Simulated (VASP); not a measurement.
OSZICAR of a VASP run on Hf (hcp) that finds elastic constants by finite differences (IBRION = 6, ISIF = 3), so that its steps are small displacements and strains of the relaxed cell:

### OSZICAR
```
...
       N       E                     dE             d eps       ncg     rms          rms(c)
DAV:   1    -0.199629957813E+02   -0.11888E+00   -0.55030E+00  2128   0.200E+01    0.407E+00
DAV:   2    -0.198776671431E+02    0.85329E-01   -0.16440E-01  2644   0.332E+00    0.127E+00
DAV:   3    -0.198492470115E+02    0.28420E-01   -0.35980E-02  2540   0.145E+00    0.779E-01
DAV:   4    -0.198433753520E+02    0.58717E-02   -0.12725E-02  2670   0.859E-01    0.543E-01
DAV:   5    -0.198432123467E+02    0.16301E-03   -0.98736E-04  2800   0.227E-01    0.532E-02
DAV:   6    -0.198432137951E+02   -0.14484E-05   -0.29325E-05  2524   0.422E-02    0.294E-02
DAV:   7    -0.198432126411E+02    0.11540E-05   -0.20078E-06  2724   0.115E-02    0.530E-03
DAV:   8    -0.198432125621E+02    0.79027E-07   -0.22817E-07  2038   0.365E-03
   7 F= -.19843213E+02 E0= -.19843196E+02  d E =-.493956E-04
       N       E                     dE             d eps       ncg     rms          rms(c)
DAV:   1    -0.198890887909E+02   -0.45876E-01   -0.20685E+00  8294   0.122E+01    0.243E+00
DAV:   2    -0.198594590651E+02    0.29630E-01   -0.55462E-02 10616   0.192E+00    0.699E-01
DAV:   3    -0.198497376386E+02    0.97214E-02   -0.12114E-02 10462   0.806E-01    0.424E-01
DAV:   4    -0.198477438382E+02    0.19938E-02   -0.43357E-03 11140   0.492E-01    0.299E-01
DAV:   5    -0.198476700948E+02    0.73743E-04   -0.34599E-04 11280   0.137E-01    0.273E-02
DAV:   6    -0.198476705591E+02   -0.46436E-06   -0.12285E-05 10052   0.278E-02    0.194E-02
DAV:   7    -0.198476704385E+02    0.12062E-06   -0.68068E-07 10808   0.690E-03    0.336E-03
DAV:   8    -0.198476704580E+02   -0.19425E-07   -0.61657E-08  5998   0.202E-03
   8 F= -.19847670E+02 E0= -.19847677E+02  d E =0.189212E-04
       N       E                     dE             d eps       ncg     rms          rms(c)
DAV:   1    -0.198892683839E+02   -0.41598E-01   -0.14672E+00  8684   0.937E+00    0.156E+00
DAV:   2    -0.198586878369E+02    0.30581E-01   -0.35191E-02 10472   0.141E+00    0.586E-01
DAV:   3    -0.198480893061E+02    0.10599E-01   -0.17502E-02 11154   0.920E-01    0.356E-01
DAV:   4    -0.198477029488E+02    0.38636E-03   -0.19094E-03 11528   0.334E-01    0.223E-01
DAV:   5    -0.198476731980E+02    0.29751E-04   -0.10208E-04 11380   0.817E-02    0.288E-02
DAV:   6    -0.198476704479E+02    0.27501E-05   -0.15234E-05 11390   0.298E-02    0.144E-02
DAV:   7    -0.198476704447E+02    0.32517E-08   -0.73012E-07  9646   0.714E-03
   9 F= -.19847670E+02 E0= -.19847677E+02  d E =0.189335E-04
       N       E                     dE             d eps       ncg     rms          rms(c)
DAV:   1    -0.198598363899E+02   -0.12166E-01   -0.12612E+00  7780   0.941E+00    0.881E-01
DAV:   2    -0.198505414462E+02    0.92949E-02   -0.19829E-02 10846   0.114E+00    0.406E-01
DAV:   3    -0.198472025083E+02    0.33389E-02   -0.50913E-03 10338   0.528E-01    0.278E-01
DAV:   4    -0.198476349483E+02   -0.43244E-03   -0.29535E-03 10902   0.404E-01    0.126E-01
DAV:   5    -0.198480390972E+02   -0.40415E-03   -0.29256E-04 10168   0.130E-01    0.245E-02
DAV:   6    -0.198481088791E+02   -0.69782E-04   -0.88376E-06 10634   0.231E-02    0.607E-03
DAV:   7    -0.198481233630E+02   -0.14484E-04   -0.41301E-07  9398   0.473E-03    0.174E-03
DAV:   8    -0.198481232762E+02    0.86832E-07   -0.17224E-08  5390   0.107E-03
  10 F= -.19848123E+02 E0= -.19848121E+02  d E =-.754901E-05
       N       E                     dE             d eps       ncg     rms          rms(c)
DAV:   1    -0.198827655308E+02   -0.34642E-01   -0.14056E+00  8144   0.909E+00    0.115E+00
DAV:   2    -0.198579500624E+02    0.24815E-01   -0.27227E-02 10286   0.129E+00    0.579E-01
DAV:   3    -0.198486131285E+02    0.93369E-02   -0.12283E-02 10378   0.844E-01    0.384E-01
DAV:   4    -0.198481190946E+02    0.49403E-03   -0.20336E-03 10598   0.367E-01    0.182E-01
DAV:   5    -0.198481248995E+02   -0.58048E-05   -0.76003E-05  9220   0.723E-02    0.173E-02
DAV:   6    -0.198481240456E+02    0.85383E-06   -0.63549E-06 10738   0.184E-02    0.109E-02
DAV:   7    -0.198481238948E+02    0.15087E-06   -0.59682E-07  9508   0.636E-03    0.138E-03
DAV:   8    -0.198481238909E+02    0.38408E-08   -0.16873E-08  5072   0.116E-03
  11 F= -.19848124E+02 E0= -.19848121E+02  d E =-.757359E-05
       N       E                     dE             d eps       ncg     rms          rms(c)
DAV:   1    -0.198623657594E+02   -0.14242E-01   -0.10984E+00  8416   0.802E+00    0.840E-01
DAV:   2    -0.198525407328E+02    0.98250E-02   -0.17179E-02 10432   0.104E+00    0.408E-01
DAV:   3    -0.198483682254E+02    0.41725E-02   -0.46122E-03 10308   0.528E-01    0.244E-01
DAV:   4    -0.198479603112E+02    0.40791E-03   -0.21048E-03 10790   0.369E-01    0.107E-01
DAV:   5    -0.198481038304E+02   -0.14352E-03   -0.22236E-04 10174   0.118E-01    0.127E-02
DAV:   6    -0.198481218506E+02   -0.18020E-04   -0.70929E-06 10060   0.210E-02    0.384E-03
DAV:   7    -0.198481225227E+02   -0.67211E-06   -0.30059E-07  9510   0.420E-03    0.110E-03
DAV:   8    -0.198481226039E+02   -0.81272E-07   -0.14312E-08  5150   0.947E-04
  12 F= -.19848123E+02 E0= -.19848118E+02  d E =-.123313E-04
       N       E                     dE             d eps       ncg     rms          rms(c)
DAV:   1    -0.198826796307E+02   -0.34557E-01   -0.14170E+00  8308   0.908E+00    0.122E+00
DAV:   2    -0.198579475652E+02    0.24732E-01   -0.27765E-02 10120   0.129E+00    0.564E-01
DAV:   3    -0.198486834261E+02    0.92641E-02   -0.11891E-02 10292   0.831E-01    0.360E-01
DAV:   4    -0.198481163488E+02    0.56708E-03   -0.21296E-03 10550   0.377E-01    0.188E-01
DAV:   5    -0.198481239080E+02   -0.75592E-05   -0.88684E-05  9190   0.782E-02    0.150E-02
DAV:   6    -0.198481229935E+02    0.91452E-06   -0.63626E-06 10752   0.184E-02    0.121E-02
DAV:   7    -0.198481228575E+02    0.13598E-06   -0.56599E-07  9364   0.623E-03    0.198E-03
DAV:   8    -0.198481228524E+02    0.51466E-08   -0.16561E-08  5078   0.115E-03
  13 F= -.19848123E+02 E0= -.19848119E+02  d E =-.123451E-04
       N       E                     dE             d eps       ncg     rms          rms(c)
DAV:   1    -0.198509577594E+02   -0.28349E-02   -0.14119E+00  8300   0.105E+01    0.468E-01
DAV:   2    -0.198515321018E+02   -0.57434E-03   -0.52580E-02 11162   0.194E+00    0.278E-01
DAV:   3    -0.198494719469E+02    0.20602E-02   -0.29164E-03 10966   0.437E-01    0.109E-01
DAV:   4    -0.198495456280E+02   -0.73681E-04   -0.14054E-03 11436   0.301E-01    0.273E-02
DAV:   5    -0.198495852886E+02   -0.39661E-04   -0.10017E-04  9818   0.758E-02    0.714E-03
DAV:   6    -0.198495940507E+02   -0.87621E-05   -0.13209E-06 12364   0.963E-03    0.168E-03
DAV:   7    -0.198495957493E+02   -0.16985E-05   -0.49060E-08  6458   0.189E-03    0.346E-04
DAV:   8    -0.198495958987E+02   -0.14944E-06   -0.45934E-09  5788   0.579E-04    0.110E-04
DAV:   9    -0.198495960003E+02   -0.10164E-06   -0.96118E-10  5236   0.257E-04    0.331E-05
DAV:  10    -0.198495960397E+02   -0.39327E-07   -0.24509E-10  4894   0.108E-04
  14 F= -.19849596E+02 E0= -.19849587E+02  d E =-.276038E-04
       N       E                     dE             d eps       ncg     rms          rms(c)
DAV:   1    -0.198423013310E+02    0.72947E-02   -0.21869E+00  8288   0.126E+01    0.224E-01
DAV:   2    -0.198496709736E+02   -0.73696E-02   -0.79118E-02  9092   0.227E+00    0.107E-01
DAV:   3    -0.198496595314E+02    0.11442E-04   -0.82026E-04 11424   0.224E-01    0.663E-02
DAV:   4    -0.198495975793E+02    0.61952E-04   -0.21677E-04  9500   0.138E-01    0.198E-02
DAV:   5    -0.198495967154E+02    0.86392E-06   -0.91274E-06 11312   0.264E-02    0.801E-03
DAV:   6    -0.198495960964E+02    0.61900E-06   -0.14355E-06 10142   0.110E-02    0.209E-03
DAV:   7    -0.198495960473E+02    0.49015E-07   -0.12398E-07  6916   0.325E-03
  15 F= -.19849596E+02 E0= -.19849587E+02  d E =-.276081E-04
       N       E                     dE             d eps       ncg     rms          rms(c)
DAV:   1    -0.198433548249E+02    0.62413E-02   -0.17831E+00  3136   0.118E+01    0.490E-01
DAV:   2    -0.198496242393E+02   -0.62694E-02   -0.67960E-02  3598   0.216E+00    0.120E-01
DAV:   3    -0.198495769002E+02    0.47339E-04   -0.78629E-04  4216   0.230E-01    0.660E-02
DAV:   4    -0.198495036450E+02    0.73255E-04   -0.67734E-05  3778   0.747E-02    0.222E-02
DAV:   5    -0.198494719803E+02    0.31665E-04   -0.18582E-05  3898   0.386E-02    0.518E-03
DAV:   6    -0.198494728328E+02   -0.85254E-06   -0.84161E-07  4054   0.743E-03    0.296E-03
DAV:   7    -0.198494706247E+02    0.22081E-05   -0.40099E-07  3526   0.552E-03    0.364E-04
DAV:   8    -0.198494704856E+02    0.13914E-06   -0.18011E-08  2138   0.122E-03    0.295E-04
DAV:   9    -0.198494704679E+02    0.17721E-07   -0.29052E-09  2054   0.493E-04
  16 F= -.19849470E+02 E0= -.19849454E+02  d E =-.508589E-04
       N       E                     dE             d eps       ncg     rms          rms(c)
DAV:   1    -0.198393366577E+02    0.10134E-01   -0.28725E+00  3136   0.149E+01    0.836E-01
DAV:   2    -0.198494593879E+02   -0.10123E-01   -0.11600E-01  3442   0.278E+00    0.225E-01
DAV:   3    -0.198494988650E+02   -0.39477E-04   -0.13358E-03  4088   0.301E-01    0.108E-01
DAV:   4    -0.198494723773E+02    0.26488E-04   -0.12464E-04  3562   0.106E-01    0.156E-02
DAV:   5    -0.198494710370E+02    0.13403E-05   -0.74931E-06  4042   0.241E-02    0.759E-03
DAV:   6    -0.198494705530E+02    0.48400E-06   -0.88466E-07  3730   0.805E-03    0.250E-03
DAV:   7    -0.198494704910E+02    0.61994E-07   -0.21463E-07  2684   0.430E-03
  17 F= -.19849470E+02 E0= -.19849454E+02  d E =-.508539E-04
```

Q: Which electronic solver shows in the log?

A: It is blocked Davidson (ALGO = Normal, or the opening steps of other solvers). The INCAR had ALGO = Normal.

Q: Can the final energy be trusted as converged?

A: Electronically, yes: the calculation finished and met its thresholds. But the last energy belongs to a cell with one atom displaced, so it is not the energy of the relaxed crystal. It stopped with EDIFF = 1E-7, NELM = 100 (PBE GGA, plane waves, VASP's PBE PAW potentials (set 64)).

The crystal is elemental Hf in the hcp structure. It was relaxed first.
